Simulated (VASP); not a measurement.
VASP runs on MnAs (NiAs type) share one base input (PBE GGA, plane waves, VASP's PBE PAW potentials (set 64)) and change the settings named in each case.

**POSCAR**
```
MnAs
1
    1.9072440000    -3.1406900000     0.0000000000
    1.9072440000     3.1406900000     0.0000000000
    0.0000000000     0.0000000000     5.7573900000
Mn As
2 2
Direct
  0.0000000000   0.0000000000   0.5000000000
  0.0000000000   0.0000000000   0.0000000000
  0.3333330000   0.6666670000   0.2500000000
  0.6932610000   0.3599270000   0.7500000000
```

### INCAR
```
! general
SYSTEM  = MnAs
PREC    = Accurate
ENCUT   = 400
LREAL   = .FALSE.   ! projection in real space or not
LASPH   = .TRUE.   ! aspherical one-centre terms

! electronic loop
EDIFF   = 1E-6   ! SCF stop (eV)
NELM    = 100   ! most electronic steps
ALGO    = Normal   ! blocked Davidson
LMAXMIX = 4   ! l cut-off of mixed one-centre charges

! smearing
ISMEAR  = 1   ! Methfessel-Paxton
SIGMA   = 0.1   ! width (eV)

! functional
GGA     = PE

! spin
ISPIN   = 2   ! spin-polarised
MAGMOM  = 2*3.6 2*0.0

! ions
ISIF    = 2   ! forces and stress, cell fixed

! output
LWAVE   = .FALSE.
LCHARG  = .FALSE.
LORBIT  = 10
```

File KPOINTS:
```
Automatic
0
Gamma
9 9 5
```

POTCAR, in this order: Mn_pv As (PBE.64 set). Program: vasp_std.

| change | E(σ→0) (eV/atom) | pressure (GPa) | largest force (eV/Å) | moment (μB) | −TS (eV) |
|---|---|---|---|---|---|
| base run | -7.0329 | -4.69 | 0.573 | 6.34 | 0.0010 |
| ISPIN = 1, the spin start removed | -6.6056 | -20.70 | 0.315 | - | -0.0003 |
| MAGMOM = 0 0 0 0 | -6.6056 | -20.67 | 0.314 | 0.00 | -0.0003 |
| MAGMOM = 0.72 0.72 0.0 0.0 | -7.0329 | -4.69 | 0.573 | 6.34 | 0.0010 |
| MAGMOM = 5.6 5.6 0.0 0.0 | -7.0329 | -4.70 | 0.573 | 6.34 | 0.0010 |
| MAGMOM = 3.6 -3.6 0.0 0.0 | -7.0018 | -6.55 | 0.432 | 0.00 | 0.0005 |
| NUPDOWN = 0 | -6.6063 | -20.40 | 0.325 | 0.00 | -0.0029 |
| NUPDOWN = 1 | -6.6397 | -19.59 | 0.358 | 1.00 | 0.0003 |
| NUPDOWN = 2 | -6.7115 | -18.52 | 0.404 | 2.00 | 0.0001 |
| NUPDOWN = 5 | -6.9751 | -11.14 | 0.497 | 5.00 | 0.0000 |
| NUPDOWN = 7 | -7.0197 | -1.30 | 0.593 | 7.00 | 0.0006 |

Left out are runs that ran out of time, are held back, or changed the cell or the kind of run, fixed moments of cells without a moment, rows past the twelfth, gaps on odd meshes, pressures of charged cells and columns that move by less than the noise.

The compound is MnAs in the NiAs type structure. The cell was not relaxed at this level, it is distorted from the ideal structure. NUPDOWN fixes only the total moment of the cell. Started from parallel moments, NUPDOWN = 0 ended close to the non-magnetic state, far above the antiferromagnetic one (MAGMOM = 3.6 -3.6 0.0 0.0), which also has zero total moment. The runs at other small fixed moments may likewise not be the lowest states for their moment.
